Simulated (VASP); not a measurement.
Here is the system:

```
AlB2
1.0
    1.49891    -2.59619     0.00000
    1.49891     2.59619     0.00000
    0.00000     0.00000     3.27111
Al B
1 2
Direct
  0.00000   0.00000   0.00000
  0.33333   0.66667   0.50000
  0.66667   0.33333   0.50000
```

Method: PBEsol GGA, VASP's PBE PAW potentials (set 64) (plane waves; VASP). Run with 600 eV cut-off, 12×12×10 Γ-centred mesh, first-order Methfessel-Paxton smearing of 0.10 eV, potentials Al B.

Each row applies one change to this cell, which was relaxed at other settings and keeps the small stress of the first row; at a fixed cut-off the stress holds a Pulay part, so it need not integrate to ΔE exactly. Stress is in GPa, positive when the cell is compressed.

| change | ΔE (meV/atom) | σxx | σyy | σzz | largest shear component, with its sign (GPa) | largest force (eV/Å) |
|---|---|---|---|---|---|---|
| none | 0.0 | 0.38 | 0.38 | -1.52 | 0.00 | 0.000 |
| atom 2 (B) moved by 0.050 Å along x | ? | ? | ? | ? | ? | ? |
| uniaxial strain of -1.0 % along z | 0.5 | 0.01 | 0.01 | 3.56 | 0.00 | 0.000 |
| atom 3 (B) moved by -0.100 Å along y | 30.6 | 3.62 | 0.29 | -1.03 | 0.00 | 1.771 |
| isotropic strain of +0.5 % | 1.3 | -2.95 | -2.95 | -3.50 | 0.00 | 0.000 |
| isotropic strain of -3.0 % | ? | ? | ? | ? | ? | ? |
| biaxial strain of -3.0 % in the xy plane | 36.9 | 23.95 | 23.95 | -1.60 | 0.00 | 0.000 |

**Question.** Fill in the missing entries.

**Answer.** 
- isotropic strain of -3.0 %, ΔE (meV/atom): 45.4
- isotropic strain of -3.0 %, σxx: 24.74
- isotropic strain of -3.0 %, σyy: 24.74
- isotropic strain of -3.0 %, σzz: 13.52
- isotropic strain of -3.0 %, largest shear component, with its sign (GPa): 0.00
- isotropic strain of -3.0 %, largest force (eV/Å): 0.000
- atom 2 (B) moved by 0.050 Å along x, ΔE (meV/atom): 8.2
- atom 2 (B) moved by 0.050 Å along x, σxx: 1.08
- atom 2 (B) moved by 0.050 Å along x, σyy: 0.58
- atom 2 (B) moved by 0.050 Å along x, σzz: -1.43
- atom 2 (B) moved by 0.050 Å along x, largest shear component, with its sign (GPa): 1.49
- atom 2 (B) moved by 0.050 Å along x, largest force (eV/Å): 0.976

Failed runs are left out, and for metals the shear rows, which the mesh's noise covers.

The compound is AlB2 in the AlB2 type structure. The electron count is odd and the run is not spin-polarised, which forces a metal.
